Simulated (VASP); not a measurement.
# KLuTeS with LDA: from relaxation to properties, part 5 of 6

Wanted: the relaxed cell of KLuTeS and its properties. The cell is invented: it takes the structure of a Materials Project entry for LuCuS2 (space group 156 there), with some of its atoms replaced by other elements, volume scaled by an estimate. It may not be a known or stable phase.

VASP 6.6.1; LDA, 4f electrons in the core; plane waves and PAW (Lu_3, Te, K_sv, S); invented cell.

Still holding for the runs below: The data set Lu_3 holds the 4f electrons frozen in the core, so no f bands or f moments appear.

So far, gap on the k-mesh (eV): step 2 (rough relaxation of the start cell) 1.29; step 3 (full relaxation (LDA)) 1.25; step 6 (density of states (LDA)) 1.24; step 7 (volume scan with LDA, volume scale 0.94) 1.26.

## (8) Volume scan with LDA, volume scale 0.96

Contents of INCAR:

```
SYSTEM = KLuTeS
PREC = Accurate
ENCUT = 400
EDIFF = 1E-06
NELM = 100
ISMEAR = -1
SIGMA = 0.05
LREAL = .FALSE.
ALGO = Normal
GGA = CA
NBANDS = 21
LORBIT = 11
LWAVE = .FALSE.
LCHARG = .FALSE.
KPAR = 2
ISIF = 2
```

Contents of POSCAR:

```
KLuTeS
1.0
    4.0592013706      0.0000000000      0.0000000000
   -2.0296006852      3.5153715245      0.0000000000
    0.0000000000      0.0000000000      8.0970609030
Lu Te K S
1 1 1 1
Direct
    0.3333333300      0.6666666700      0.9679567233
    0.0000000000      0.0000000000      0.1899317231
    0.6666666700      0.3333333300      0.4614612362
    0.6666666700      0.3333333300      0.8236503174
```

Contents of KPOINTS:

```
Automatic mesh
0
Gamma
6 6 3
0 0 0
```

PAW data sets: Lu_3, Te, K_sv and S (PBE family, release 64).

Launch:

```bash
mpirun -np 2 vasp_std
```

The log of the run:

```text
[... set-up lines as in an earlier step ...]
 entering main loop
       N       E                     dE             d eps       ncg     rms          rms(c)
DAV:   1     0.158111148990E+03    0.15811E+03   -0.11670E+04  1101   0.114E+03
DAV:   2    -0.941320041574E+01   -0.16752E+03   -0.16048E+03  1236   0.441E+02
DAV:   3    -0.209198912963E+02   -0.11507E+02   -0.11430E+02  1250   0.858E+01
DAV:   4    -0.216681482988E+02   -0.74826E+00   -0.74653E+00  1197   0.125E+01
DAV:   5    -0.217556641925E+02   -0.87516E-01   -0.87459E-01  1118   0.314E+00    0.252E+01
DAV:   6    -0.209674910656E+02    0.78817E+00   -0.18637E+00  1228   0.117E+01    0.165E+01
DAV:   7    -0.208707762591E+02    0.96715E-01   -0.12680E+00  1164   0.855E+00    0.183E+00
DAV:   8    -0.208431892165E+02    0.27587E-01   -0.28660E-01  1196   0.433E+00    0.583E-01
DAV:   9    -0.208439484402E+02   -0.75922E-03   -0.12045E-02   797   0.696E-01    0.238E-01
DAV:  10    -0.208441545907E+02   -0.20615E-03   -0.21749E-03  1336   0.295E-01    0.103E-01
DAV:  11    -0.208442705777E+02   -0.11599E-03   -0.30863E-04  1014   0.129E-01    0.441E-02
DAV:  12    -0.208443020821E+02   -0.31504E-04   -0.11004E-04  1057   0.634E-02    0.290E-02
DAV:  13    -0.208443101588E+02   -0.80766E-05   -0.17802E-05   978   0.232E-02    0.109E-02
DAV:  14    -0.208443103858E+02   -0.22705E-06   -0.18967E-06   765   0.125E-02
   1 F= -.20844310E+02 E0= -.20844310E+02  d E =-.232243E-06
```

Run time: 9 s. Hardware: 2 MPI ranks of Intel Xeon 6975P-C (Granite Rapids), shared host; peak memory 0.37 GiB.

Parts of OUTCAR (step 8):

```text
   ENCUT  =  400.0 eV  29.40 Ry    5.42 a.u.   6.62  6.62 13.20*2*pi/ulx,y,z

   NELECT =      30.0000    total number of electrons

 E-fermi :   3.8028

 k-point     1 :       0.0000    0.0000    0.0000
  band No.  band energies     occupation
    ...
     11       0.2613      2.00000
     12       0.2613      2.00000
     13       1.6938      2.00000
     14       3.1083      2.00000
     15       3.1083      2.00000
     16       4.3974      0.00001
     17       5.6195      0.00000
     18       5.6195      0.00000
     19       6.0409      0.00000
     20       7.7850      0.00000
    ...

  Total        1.5126683      1.5126683      1.6202468      0.0000000     -0.0000000      0.0000000
  in kB       20.9756321     20.9756324     22.4673853      0.0000000     -0.0000000      0.0000000
  external PRESSURE =      21.4728833 kB  Pullay stress =       0.0000000 kB

 POSITION                                       TOTAL-FORCE (eV/Angst)
 -----------------------------------------------------------------------------------
     -0.00000      2.34358      7.83760         0.000000     -0.000000     -0.054571
      0.00000      0.00000      1.53789         0.000000      0.000000      0.208357
      2.02960      1.17179      3.73648        -0.000000      0.000000      0.062889
      2.02960      1.17179      6.66915         0.000000     -0.000000     -0.216675
 -----------------------------------------------------------------------------------
    total drift:                               -0.000025      0.000014     -0.000618

  FREE ENERGIE OF THE ION-ELECTRON SYSTEM (eV)
  ---------------------------------------------------
  free  energy   TOTEN  =       -20.8443103858 eV

  energy  without entropy=      -20.8443101536  energy(sigma->0) =      -20.84431027

[... 4 parts as in an earlier step ...]

[... 12 further parts left out ...]
```

This step gave:

- free energy (TOTEN): -20.84 eV
- Fermi energy: 3.803 eV
- pressure: 2.147 GPa
- gap on the k-mesh: 1.257 eV
- least direct gap on the k-mesh: 1.289 eV

Force by atom:

| atom | x (eV/Å) | y (eV/Å) | z (eV/Å) | size |
| --- | --- | --- | --- | --- |
| Lu1 | 0.000 | 0.000 | -0.055 | 0.055 |
| Te2 | 0.000 | 0.000 | 0.208 | 0.208 |
| K3 | 0.000 | 0.000 | 0.063 | 0.063 |
| S4 | 0.000 | 0.000 | -0.217 | 0.217 |

The pressure falls from 3.41 to 2.15 GPa.

The run ends at a pressure of 2.15 GPa, with forces up to 0.22 eV/Å.

## (9) Volume scan with LDA, volume scale 0.98

INCAR is that of step 8.

Contents of POSCAR:

```
KLuTeS
1.0
    4.0871967474      0.0000000000      0.0000000000
   -2.0435983736      3.5396162322      0.0000000000
    0.0000000000      0.0000000000      8.1529044670
Lu Te K S
1 1 1 1
Direct
    0.3333333300      0.6666666700      0.9679567233
    0.0000000000      0.0000000000      0.1899317231
    0.6666666700      0.3333333300      0.4614612362
    0.6666666700      0.3333333300      0.8236503174
```

KPOINTS is that of step 8.

Launch:

```bash
mpirun -np 2 vasp_std
```

The log of the run:

```text
[... set-up lines as in an earlier step ...]
 entering main loop
       N       E                     dE             d eps       ncg     rms          rms(c)
DAV:   1     0.155514806747E+03    0.15551E+03   -0.11514E+04  1096   0.113E+03
DAV:   2    -0.975704683675E+01   -0.16527E+03   -0.15786E+03  1252   0.442E+02
DAV:   3    -0.209732238113E+02   -0.11216E+02   -0.11144E+02  1234   0.833E+01
DAV:   4    -0.217049664941E+02   -0.73174E+00   -0.72994E+00  1237   0.125E+01
[...]
DAV:  12    -0.208681194775E+02   -0.34090E-04   -0.11304E-04   996   0.634E-02    0.299E-02
DAV:  13    -0.208681279269E+02   -0.84493E-05   -0.18776E-05  1054   0.233E-02    0.110E-02
DAV:  14    -0.208681283536E+02   -0.42668E-06   -0.25100E-06   738   0.141E-02
   1 F= -.20868128E+02 E0= -.20868128E+02  d E =-.223615E-06
```

Run time: 9 s. Hardware: 2 MPI ranks; peak memory 0.37 GiB; 15 s of CPU time.

OUTCAR, selected parts (step 9):

```text
  Total        0.7213138      0.7213138      0.7892544      0.0000000      0.0000000      0.0000000
  in kB        9.7980751      9.7980752     10.7209555      0.0000000      0.0000000      0.0000000
  external PRESSURE =      10.1057019 kB  Pullay stress =       0.0000000 kB

 POSITION                                       TOTAL-FORCE (eV/Angst)
 -----------------------------------------------------------------------------------
     -0.00000      2.35974      7.89166        -0.000000      0.000000     -0.029899
      0.00000      0.00000      1.54850        -0.000000      0.000000      0.102518
      2.04360      1.17987      3.76225        -0.000000      0.000000      0.032938
      2.04360      1.17987      6.71514         0.000000     -0.000000     -0.105557
 -----------------------------------------------------------------------------------
    total drift:                               -0.000025      0.000015     -0.000210

  FREE ENERGIE OF THE ION-ELECTRON SYSTEM (eV)
  ---------------------------------------------------
  free  energy   TOTEN  =       -20.8681283536 eV

  energy  without entropy=      -20.8681281299  energy(sigma->0) =      -20.86812824

[... 1 part as in an earlier step ...]

[... 2 further parts left out ...]
[key lines of the parts left out:]
E-fermi :   3.6437
```

The pressure falls from 2.15 to 1.01 GPa.

The run ends at a pressure of 1.01 GPa, with forces up to 0.11 eV/Å.

## (10) Volume scan with LDA, volume scale 1

INCAR is that of step 9.

Contents of POSCAR:

```
KLuTeS
1.0
    4.1148137794      0.0000000000      0.0000000000
   -2.0574068896      3.5635332836      0.0000000000
    0.0000000000      0.0000000000      8.2079933304
Lu Te K S
1 1 1 1
Direct
    0.3333333300      0.6666666700      0.9679567233
    0.0000000000      0.0000000000      0.1899317231
    0.6666666700      0.3333333300      0.4614612362
    0.6666666700      0.3333333300      0.8236503174
```

KPOINTS is that of step 9.

Launch:

```bash
mpirun -np 2 vasp_std
```

The log of the run:

```text
[... set-up lines as in an earlier step ...]
 entering main loop
       N       E                     dE             d eps       ncg     rms          rms(c)
DAV:   1     0.159133699585E+03    0.15913E+03   -0.11533E+04  1081   0.112E+03
DAV:   2    -0.923244894950E+01   -0.16837E+03   -0.16185E+03  1244   0.444E+02
DAV:   3    -0.210093690322E+02   -0.11777E+02   -0.11700E+02  1228   0.853E+01
DAV:   4    -0.217070785625E+02   -0.69771E+00   -0.69540E+00  1218   0.125E+01
[...]
DAV:  12    -0.208756898739E+02   -0.39474E-04   -0.13458E-04  1012   0.687E-02    0.309E-02
DAV:  13    -0.208756972366E+02   -0.73627E-05   -0.23138E-05  1089   0.252E-02    0.132E-02
DAV:  14    -0.208756973881E+02   -0.15145E-06   -0.16596E-06   705   0.116E-02
   1 F= -.20875697E+02 E0= -.20875697E+02  d E =-.228130E-06
```

The job ended after 9 s (2 MPI ranks; peak memory 0.36 GiB; 14 s of CPU time).

OUTCAR, selected parts (step 10):

```text
  Total       -0.0228085     -0.0228085      0.0087055     -0.0000000      0.0000000      0.0000000
  in kB       -0.3036260     -0.3036260      0.1158877     -0.0000000      0.0000000      0.0000000
  external PRESSURE =      -0.1637881 kB  Pullay stress =       0.0000000 kB

 POSITION                                       TOTAL-FORCE (eV/Angst)
 -----------------------------------------------------------------------------------
     -0.00000      2.37569      7.94498        -0.000000      0.000000     -0.007149
      0.00000      0.00000      1.55896        -0.000000      0.000000      0.003383
      2.05741      1.18784      3.78767         0.000000     -0.000000      0.006298
      2.05741      1.18784      6.76052        -0.000000      0.000000     -0.002532
 -----------------------------------------------------------------------------------
    total drift:                               -0.000025      0.000014     -0.000320

  FREE ENERGIE OF THE ION-ELECTRON SYSTEM (eV)
  ---------------------------------------------------
  free  energy   TOTEN  =       -20.8756973881 eV

  energy  without entropy=      -20.8756971599  energy(sigma->0) =      -20.87569727

[... 2 parts as in an earlier step ...]

[... 1 further part left out ...]
[key lines of the parts left out:]
E-fermi :   3.4885
```

The pressure falls from 1.01 to -0.02 GPa.

The run ends at a pressure of -0.02 GPa, with forces up to 0.0071 eV/Å.

## (11) Volume scan with LDA, volume scale 1.02

INCAR is that of step 10.

Contents of POSCAR:

```
KLuTeS
1.0
    4.1420649960      0.0000000000      0.0000000000
   -2.0710324979      3.5871335295      0.0000000000
    0.0000000000      0.0000000000      8.2623524863
Lu Te K S
1 1 1 1
Direct
    0.3333333300      0.6666666700      0.9679567233
    0.0000000000      0.0000000000      0.1899317231
    0.6666666700      0.3333333300      0.4614612362
    0.6666666700      0.3333333300      0.8236503174
```

KPOINTS is that of step 10.

Launch:

```bash
mpirun -np 2 vasp_std
```

The log of the run:

```text
[... set-up lines as in an earlier step ...]
 entering main loop
       N       E                     dE             d eps       ncg     rms          rms(c)
DAV:   1     0.158330674572E+03    0.15833E+03   -0.11598E+04  1076   0.113E+03
DAV:   2    -0.869127088882E+01   -0.16702E+03   -0.16009E+03  1236   0.431E+02
DAV:   3    -0.210582548111E+02   -0.12367E+02   -0.12287E+02  1272   0.838E+01
DAV:   4    -0.217174113559E+02   -0.65916E+00   -0.65687E+00  1188   0.126E+01
[...]
DAV:  12    -0.208686275799E+02   -0.37644E-04   -0.13969E-04  1022   0.707E-02    0.316E-02
DAV:  13    -0.208686366799E+02   -0.91001E-05   -0.22765E-05  1026   0.252E-02    0.119E-02
DAV:  14    -0.208686369519E+02   -0.27192E-06   -0.25080E-06   798   0.131E-02
   1 F= -.20868637E+02 E0= -.20868637E+02  d E =-.241479E-06
```

Run time: 9 s. Hardware: 2 MPI ranks; peak memory 0.36 GiB.

Parts of OUTCAR (step 11):

```text
  Total       -0.7187791     -0.7187792     -0.7217341     -0.0000000     -0.0000000      0.0000000
  in kB       -9.3807569     -9.3807570     -9.4193214     -0.0000000     -0.0000000      0.0000000
  external PRESSURE =      -9.3936118 kB  Pullay stress =       0.0000000 kB

 POSITION                                       TOTAL-FORCE (eV/Angst)
 -----------------------------------------------------------------------------------
     -0.00000      2.39142      7.99760        -0.000000      0.000000      0.013829
      0.00000      0.00000      1.56928        -0.000000     -0.000000     -0.088695
      2.07103      1.19571      3.81276        -0.000000      0.000000     -0.018795
      2.07103      1.19571      6.80529         0.000000     -0.000000      0.093661
 -----------------------------------------------------------------------------------
    total drift:                               -0.000025      0.000014      0.000068

  FREE ENERGIE OF THE ION-ELECTRON SYSTEM (eV)
  ---------------------------------------------------
  free  energy   TOTEN  =       -20.8686369519 eV

  energy  without entropy=      -20.8686367104  energy(sigma->0) =      -20.86863683

[... 1 part as in an earlier step ...]

[... 2 further parts left out ...]
[key lines of the parts left out:]
E-fermi :   3.3379
```

The pressure falls from -0.02 to -0.94 GPa.

The run ends at a pressure of -0.94 GPa, with forces up to 0.094 eV/Å.

## (12) Volume scan with LDA, volume scale 1.04

INCAR is that of step 11.

Contents of POSCAR:

```
KLuTeS
1.0
    4.1689622756      0.0000000000      0.0000000000
   -2.0844811377      3.6104272571      0.0000000000
    0.0000000000      0.0000000000      8.3160056292
Lu Te K S
1 1 1 1
Direct
    0.3333333300      0.6666666700      0.9679567233
    0.0000000000      0.0000000000      0.1899317231
    0.6666666700      0.3333333300      0.4614612362
    0.6666666700      0.3333333300      0.8236503174
```

KPOINTS is that of step 11.

Launch:

```bash
mpirun -np 2 vasp_std
```

The log of the run:

```text
[... set-up lines as in an earlier step ...]
 entering main loop
       N       E                     dE             d eps       ncg     rms          rms(c)
DAV:   1     0.157019159132E+03    0.15702E+03   -0.11373E+04  1096   0.111E+03
DAV:   2    -0.876052380076E+01   -0.16578E+03   -0.15893E+03  1220   0.437E+02
DAV:   3    -0.209467579877E+02   -0.12186E+02   -0.12112E+02  1216   0.823E+01
DAV:   4    -0.217075663380E+02   -0.76081E+00   -0.75877E+00  1199   0.124E+01
[...]
DAV:  12    -0.208483470740E+02   -0.41922E-04   -0.15592E-04   954   0.752E-02    0.296E-02
DAV:  13    -0.208483559721E+02   -0.88981E-05   -0.22936E-05  1156   0.285E-02    0.116E-02
DAV:  14    -0.208483561313E+02   -0.15912E-06   -0.16502E-06   744   0.109E-02
   1 F= -.20848356E+02 E0= -.20848356E+02  d E =-.262434E-06
```

Elapsed: 9.2 s, on 2 MPI ranks; peak memory 0.36 GiB; 15 s of CPU time.

Parts of OUTCAR (step 12):

```text
  Total       -1.3740333     -1.3740333     -1.4079574     -0.0000000      0.0000000      0.0000000
  in kB      -17.5875963    -17.5875965    -18.0218250     -0.0000000      0.0000000      0.0000000
  external PRESSURE =     -17.7323393 kB  Pullay stress =       0.0000000 kB

 POSITION                                       TOTAL-FORCE (eV/Angst)
 -----------------------------------------------------------------------------------
     -0.00000      2.40695      8.04953        -0.000000     -0.000000      0.033253
      0.00000      0.00000      1.57947        -0.000000      0.000000     -0.174870
      2.08448      1.20348      3.83751         0.000000      0.000000     -0.041311
      2.08448      1.20348      6.84948        -0.000000      0.000000      0.182928
 -----------------------------------------------------------------------------------
    total drift:                               -0.000025      0.000014     -0.000138

  FREE ENERGIE OF THE ION-ELECTRON SYSTEM (eV)
  ---------------------------------------------------
  free  energy   TOTEN  =       -20.8483561313 eV

  energy  without entropy=      -20.8483558688  energy(sigma->0) =      -20.84835600

[... 1 part as in an earlier step ...]

[... 2 further parts left out ...]
[key lines of the parts left out:]
E-fermi :   3.1920
```

The pressure falls from -0.94 to -1.77 GPa.

The run ends at a pressure of -1.77 GPa, with forces up to 0.18 eV/Å.

## (13) Volume scan with LDA, volume scale 1.06

A prediction first. A parabola through the 6 pressures of evenly scaled cells so far, P = -0.02 -48.8 t +105 t² GPa with t = ln(V/V₁) and V₁ the volume at scale 1, gives -2.51 GPa at t = +0.0583.

INCAR is that of step 12.

Contents of POSCAR:

```
KLuTeS
1.0
    4.1955168914      0.0000000000      0.0000000000
   -2.0977584456      3.6334242291      0.0000000000
    0.0000000000      0.0000000000      8.3689752460
Lu Te K S
1 1 1 1
Direct
    0.3333333300      0.6666666700      0.9679567233
    0.0000000000      0.0000000000      0.1899317231
    0.6666666700      0.3333333300      0.4614612362
    0.6666666700      0.3333333300      0.8236503174
```

KPOINTS is that of step 12.

Launch:

```bash
mpirun -np 2 vasp_std
```

The log of the run:

```text
[... set-up lines as in an earlier step ...]
 entering main loop
       N       E                     dE             d eps       ncg     rms          rms(c)
DAV:   1     0.156150895240E+03    0.15615E+03   -0.11472E+04  1096   0.111E+03
DAV:   2    -0.883202947048E+01   -0.16498E+03   -0.15833E+03  1244   0.445E+02
DAV:   3    -0.209033175236E+02   -0.12071E+02   -0.11949E+02  1232   0.839E+01
DAV:   4    -0.217077297520E+02   -0.80441E+00   -0.80254E+00  1235   0.128E+01
[...]
DAV:  12    -0.208161435328E+02   -0.41535E-04   -0.15616E-04   943   0.735E-02    0.334E-02
DAV:  13    -0.208161547748E+02   -0.11242E-04   -0.25233E-05  1166   0.282E-02    0.111E-02
DAV:  14    -0.208161550931E+02   -0.31823E-06   -0.26565E-06   825   0.111E-02
   1 F= -.20816155E+02 E0= -.20816155E+02  d E =-.290764E-06
```

Wall time 9.4 s (2 MPI ranks); peak memory 0.37 GiB.

From OUTCAR (step 13):

```text
  Total       -1.9900712     -1.9900713     -2.0538964     -0.0000000      0.0000000     -0.0000000
  in kB      -24.9922492    -24.9922494    -25.7937955     -0.0000000      0.0000000     -0.0000000
  external PRESSURE =     -25.2594314 kB  Pullay stress =       0.0000000 kB

 POSITION                                       TOTAL-FORCE (eV/Angst)
 -----------------------------------------------------------------------------------
     -0.00000      2.42228      8.10081        -0.000000     -0.000000      0.050633
      0.00000      0.00000      1.58953         0.000000      0.000000     -0.254203
      2.09776      1.21114      3.86196        -0.000000     -0.000000     -0.062479
      2.09776      1.21114      6.89311         0.000000     -0.000000      0.266048
 -----------------------------------------------------------------------------------
    total drift:                               -0.000025      0.000015      0.000398

  FREE ENERGIE OF THE ION-ELECTRON SYSTEM (eV)
  ---------------------------------------------------
  free  energy   TOTEN  =       -20.8161550931 eV

  energy  without entropy=      -20.8161548023  energy(sigma->0) =      -20.81615495

[... 1 part as in an earlier step ...]

[... 2 further parts left out ...]
[key lines of the parts left out:]
E-fermi :   3.0508
```

The pressure falls from -1.77 to -2.53 GPa. The parabola predicted -2.51 GPa, +0.02 GPa off.

## (14) Comparing the runs

Times are for 2 MPI ranks of Intel Xeon 6975P-C (Granite Rapids), shared host. The runs compared:

| no. | volume scale | energy above the lowest point (meV/atom) | pressure (GPa) | gap on the k-mesh (eV) | time | memory (GiB) |
| --- | --- | --- | --- | --- | --- | --- |
| 1 | 0.94 | 18.3 | 3.409 | 1.259 | 9.2 s | 0.36 |
| 2 | 0.96 | 7.85 | 2.147 | 1.257 | 9 s | 0.37 |
| 3 | 0.98 | 1.89 | 1.011 | 1.253 | 9 s | 0.37 |
| 4 | 1 | 0 | -0.01638 | 1.247 | 9 s | 0.36 |
| 5 | 1.02 | 1.77 | -0.9394 | 1.239 | 9 s | 0.36 |
| 6 | 1.04 | 6.84 | -1.773 | 1.229 | 9.2 s | 0.36 |
| 7 | 1.06 | 14.89 | -2.526 | 1.218 | 9.4 s | 0.37 |

## (15) Fit for LDA

This step: Birch-Murnaghan fit, LDA; plane waves and PAW; invented cell (VASP 6.6.1).

This step runs nothing: it gathers the runs above.

This step gave:

```
pressure derivative of the bulk modulus : 4.145
r.m.s. error of the fit                 : 6.93e-7 eV/atom
minimum inside the sampled range        : yes
bulk modulus                            : 48.68 GPa
equilibrium volume of the fit           : 30.09 Å³/atom
```

The energy above the fitted minimum by volume:

| volume (Å³/atom) | energy above the fitted minimum (eV/atom) |
| --- | --- |
| 28.28 | 0.0183 |
| 28.89 | 0.00785 |
| 29.49 | 0.00189 |
| 30.09 | 6.9e-7 |
| 30.69 | 0.00177 |
| 31.29 | 0.00684 |
| 31.89 | 0.0149 |

The fitted volume lies +0.00 % from the relaxed one. The atoms bear forces along the scan, since they were held; freeing them would lower the modulus.

(Continued in part 6 of 6.)

[Lines on the potential files, build, host, timing and source positions are cut from VASP's logs without a mark.]

[Logs are printed without paths, hosts, clocks, repeated set-up lines and the standing remarks that a program may print on its own settings, such as how far it seeks lower states.]

[Hosts, paths, dates, database ids (printed as entryN), source tags and the programs' standing remarks are cut or masked in the printed files.]

[A measured line is paired with the nearest computed mode of its activity, which favours agreement.]

[In band tables of VASP the shares of atoms and orbitals are scaled to a sum of 1 inside the atoms' spheres.]
